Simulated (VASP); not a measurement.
Here is the system:

```yaml
crystal:
  lattice:
    - [0.00000, 3.11876, 3.02792]
    - [3.11876, 0.00000, 3.02792]
    - [3.11876, 3.11876, 0.00000]
  atoms:
    - { symbol: Al, position: [0.25000, 0.25000, 0.25000] }
    - { symbol: Al, position: [0.75000, 0.75000, 0.75000] }
    - { symbol: Au, position: [0.00000, 0.00000, 0.00000] }
```

Level of theory: PBE GGA, VASP's PBE PAW potentials (set 64) (plane waves; VASP 6.6.1). Settings: 480 eV cut-off, 8×8×8 Γ-centred mesh, first-order Methfessel-Paxton smearing of 0.10 eV, potentials Al Au.

Unless said otherwise, spin-orbit coupling is left out, though it shifts the bands of the heavy elements here.

Task: What does the run give for the energy per atom (σ→0), pressure, band gap (on the k-mesh) with the smallest direct gap where there is one?

Result: 
- band gap (on the k-mesh) = none (metal, semimetal or under 0.01 eV)
- energy per atom (σ→0) = -3.989 eV/atom
- pressure = -5.35 GPa

Total energies compare only between runs with the same potentials, cut-off and functional.

The compound is AuAl2 in the fluorite structure. This cell was strained or had an atom moved on purpose. The electron count is odd and the run is not spin-polarised, which forces a metal.
